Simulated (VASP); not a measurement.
A convergence study with VASP on Sn (diamond): one setting is varied, all else stays as given below, so the limit is that of these other settings.

```xyz
2
Lattice="0.0000 3.2445 3.2445 3.2445 0.0000 3.2445 3.2445 3.2445 0.0000" Properties=species:S:1:pos:R:3 pbc="T T T"
Sn     0.0000     0.0000     0.0000
Sn     1.6222     1.6222     1.6222
```

These are PBEsol GGA, VASP's PBE PAW potentials (set 64) (plane waves; VASP 6.6.1) values and carry that method's errors. The tightest run used: 550 eV cut-off, 16×16×16 Γ-centred mesh, Gaussian smearing of 0.050 eV, potentials Sn_d.

| setting | E (eV/atom) | pressure (GPa) | irreducible k-points |
|---|---|---|---|
| 1×1×1 mesh | 3.6063 | 59.85 | 1 |
| 2×2×2 mesh | -3.1294 | 10.11 | 3 |
| 3×3×3 mesh | -3.9270 | 2.90 | 4 |
| 4×4×4 mesh | -4.1304 | 1.66 | 8 |
| 5×5×5 mesh | -4.1894 | 1.20 | 10 |
| 6×6×6 mesh | -4.2124 | 1.04 | 16 |
| 7×7×7 mesh | -4.2215 | 0.98 | 20 |
| 8×8×8 mesh | -4.2258 | 0.95 | 29 |

These are the cheaper rows. Estimate the results at 16×16×16 mesh, and how far the last row shown lies from them.

```json
[
 {"quantity": "E (eV/atom)", "tightest run": "-4.2306", "last row shown is off by": "0.0048"},
 {"quantity": "pressure (GPa)", "tightest run": "0.96", "last row shown is off by": "-0.01"}
]
```

The compound is Sn in the diamond structure, grey tin, stable below 13 °C. The cell was not relaxed at this level.
